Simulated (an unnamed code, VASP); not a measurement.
# RuPt28 (S9(221) boundary in fcc Pt with Ru (substitutional)) in two plane-wave programs, part 3 of 3

Wanted: the spread between two codes on one cell, functional and k mesh. Of the first pair: The structure shown is the start of the unnamed-code relaxation below; VASP solves that cell, so the two are compared at the walk's first step.

VASP 6.6.1 and the unnamed code.

So far. Step 4 (Differences): The forces differ by 7.2 meV/Å r.m.s., which is 1.8 % of the r.m.s. force of 0.393 eV/Å (both taken over all components). Step 5 (unnamed code: relaxation, PBE): This is the run of step 2 again, met here at its other cell.

**6. VASP: single point, PBE, relaxed atoms in a fixed cell, pair 2**

Level of this step: PBE; plane waves and PAW (Pt, Ru_pv) (VASP).

The same cell, functional, mesh and smearing now go to VASP, with its own data sets.

File INCAR:

```
SYSTEM = RuPt28
PREC = Accurate
ENCUT = 400
EDIFF = 1E-06
NELM = 120
ISMEAR = -1
SIGMA = 0.1
LREAL = .FALSE.
ALGO = Normal
GGA = PE
NBANDS = 172
LASPH = .TRUE.
LORBIT = 11
LWAVE = .FALSE.
LCHARG = .FALSE.
ISIF = 2
GGA_COMPAT = .FALSE.
KPAR = 4
```

File POSCAR:

```
RuPt28
1.0
    2.7731313745      0.0000000000      0.0000000000
    0.0000000000      8.3193941234      0.0000000000
    0.0000000000      0.0000000000     29.9553666657
Pt Ru
28 1
Direct
    0.5000000000      0.3888888890      0.1669149991
    0.0000000000      0.6666666667      0.1887352405
    0.5000000000      0.9444444445      0.2105554820
    0.0000000000      0.2222222223      0.2323757234
    0.5000000000      0.5000000001      0.2541959649
    0.0000000000      0.7844325072      0.2783300832
    0.5000000000      0.0633830720      0.3012489769
    0.0000000000      0.3401220561      0.3229823417
    0.5000000000      0.6246731280      0.3432016614
    0.0000000000      0.9020226143      0.3694196588
    0.5000000000      0.1821237663      0.3940796313
    0.0000000000      0.4592247405      0.4087150130
    0.5000000000      0.7389648918      0.4383669853
    0.0000000000      0.5112669051      0.4933223202
    0.5000000000      0.2211679885      0.5084697051
    0.0000000000      0.9482026769      0.5359687814
    0.5000000000      0.6779333133      0.5572604628
    0.0000000000      0.3915259041      0.5789836214
    0.5000000000      0.1158254772      0.6037042316
    0.0000000000      0.8310407048      0.6255000141
    0.5000000000      0.5475436385      0.6473180563
    0.0000000000      0.2747736207      0.6719804998
    0.5000000000      0.9949575738      0.6920635481
    0.0000000000      0.7074222347      0.7130672720
    0.5000000000      0.4224779019      0.7425795524
    0.0000000000      0.1506858503      0.7630675281
    0.5000000000      0.8829237494      0.7812209162
    0.0000000000      0.6126663254      0.8004238799
    0.0000000000      0.0142703438      0.4533692601
```

File KPOINTS:

```
Automatic mesh
0
Gamma
8 3 1
0 0 0
```

The projector-augmented-wave data sets are Pt and Ru_pv (PBE family, release 64).

The run is started by

```console
> mpirun -np 4 vasp_std
```

Log:

```text
[banner, memory and clock lines left out]
running    4 mpi-ranks, on    1 nodes
[...]
[... a notice as in an earlier step ...]

 LDA part: xc-table for (Slater+PW92), standard interpolation
 POSCAR, INCAR and KPOINTS ok, starting setup
[...]
entering main loop
       N       E                     dE             d eps       ncg     rms          rms(c)
DAV:   1     0.173358768719E+04    0.17336E+04   -0.12738E+05  3600   0.128E+03
DAV:   2    -0.801734890544E+02   -0.18138E+04   -0.17177E+04  3812   0.305E+02
DAV:   3    -0.180774954936E+03   -0.10060E+03   -0.89962E+02  4392   0.601E+01
DAV:   4    -0.186053361994E+03   -0.52784E+01   -0.49768E+01  4576   0.123E+01
[...]
DAV:  53    -0.174713522388E+03   -0.20491E-05   -0.10836E-07  1908   0.808E-04    0.287E-03
DAV:  54    -0.174713523687E+03   -0.12999E-05   -0.18868E-07  1876   0.996E-04    0.882E-04
DAV:  55    -0.174713524412E+03   -0.72434E-06   -0.84077E-08  1844   0.549E-04
   1 F= -.17471352E+03 E0= -.17393520E+03  d E =-.155665E+01
```

Hardware: 4 MPI ranks of AMD EPYC 7R43 (Zen 3), shared host.

From OUTCAR (step 6):

```text
  Total       -9.4377924    -10.6536691     -1.4414956      0.0000000     -0.9084740      0.0000000
  in kB      -21.8798439    -24.6986378     -3.3418514      0.0000000     -2.1061355      0.0000000
  external PRESSURE =     -16.6401110 kB  Pullay stress =       0.0000000 kB

 POSITION                                       TOTAL-FORCE (eV/Angst)
 -----------------------------------------------------------------------------------
      1.38657      3.23532      5.00000         0.000000      0.367581      0.510843
      0.00000      5.54626      5.65363         0.000000      0.370474     -0.303481
      1.38657      7.85721      6.30727         0.000000     -0.270906     -0.142504
      0.00000      1.84875      6.96090         0.000000     -0.594957     -0.533425
      1.38657      4.15970      7.61453         0.000000      0.120609      0.528649
      0.00000      6.52600      8.33748         0.000000      0.000074     -0.001801
      1.38657      0.52731      9.02402         0.000000      0.002647     -0.011369
      0.00000      2.82961      9.67505         0.000000      0.006012     -0.001917
      1.38657      5.19690     10.28073         0.000000      0.001690     -0.000662
      0.00000      7.50428     11.06610         0.000000     -0.004207     -0.000336
      1.38657      1.51516     11.80480         0.000000      0.001638     -0.004710
      0.00000      3.82047     12.24321         0.000000     -0.000960     -0.003180
      1.38657      6.14774     13.13144         0.000000     -0.007597     -0.001040
      0.00000      4.25343     14.77765         0.000000     -0.000855     -0.003298
[...]
-----------------------------------------------------------------------------------
    total drift:                                0.000000      0.000290      0.000969

  FREE ENERGIE OF THE ION-ELECTRON SYSTEM (eV)
  ---------------------------------------------------
  free  energy   TOTEN  =      -174.7135244118 eV

  energy  without entropy=     -173.1568712696  energy(sigma->0) =     -173.93519784

[... 2 parts as in an earlier step ...]

[... 1 further part left out ...]
[key lines of the parts left out:]
E-fermi :   5.0355
```

**7. Comparison**

What differs besides the data sets and the points named for the pairs above, as far as they apply: the data sets hold 520 valence electrons in the unnamed code (on its PAW soft_1 files) and 294 in VASP. Total energies have different zeros and are not compared.

Forces on 7 of the 29 atoms, those with the largest forces and the largest differences (eV/Å; atoms numbered as in POSCAR):

```csv
atom,"unnamed code x, y, z","VASP x, y, z"
Pt1,"0.000, 0.366, 0.495","0.000, 0.368, 0.511"
Pt2,"0.000, 0.379, -0.323","0.000, 0.370, -0.303"
Pt3,"0.000, -0.270, -0.162","0.000, -0.271, -0.143"
Pt4,"0.000, -0.601, -0.543","0.000, -0.595, -0.533"
Pt5,"0.000, 0.122, 0.539","0.000, 0.121, 0.529"
Pt16,"0.000, 0.005, 0.009","0.000, 0.004, 0.019"
Pt28,"0.000, 0.002, -0.005","0.000, 0.008, -0.028"
```

The forces differ by 5.8 meV/Å r.m.s., which is 4.2 % of the r.m.s. force of 0.138 eV/Å (both taken over all components).

**8. Results**

* r.m.s. force difference (single point, PBE, start cell, pair 1): 1.8 % of the r.m.s. force
* r.m.s. force difference (single point, PBE, relaxed atoms in a fixed cell, pair 2): 5.8 meV/Å

**Reading.** The r.m.s. force difference is 1.8 % of the r.m.s. force (single point, PBE, start cell, pair 1), within the 3 % picked in this series as the mark of a large difference. The data sets hold unlike numbers of valence electrons (520 in the unnamed code and 294 in VASP), so part of the differences may come from the potentials. Such differences can come from data sets, numerical settings and the points named under the comparisons, not from the functional's error against experiment.

[Lines on the potential files, build, host, timing and source positions are cut from VASP's logs without a mark.]

[Logs are printed without paths, hosts, clocks, repeated set-up lines and the standing remarks that a program may print on its own settings, such as how far it seeks lower states.]

[Hosts, paths, dates, database ids (printed as entryN), source tags and the programs' standing remarks are cut or masked in the printed files.]

[VASP runs that did not converge can be left out without a line of their own.]
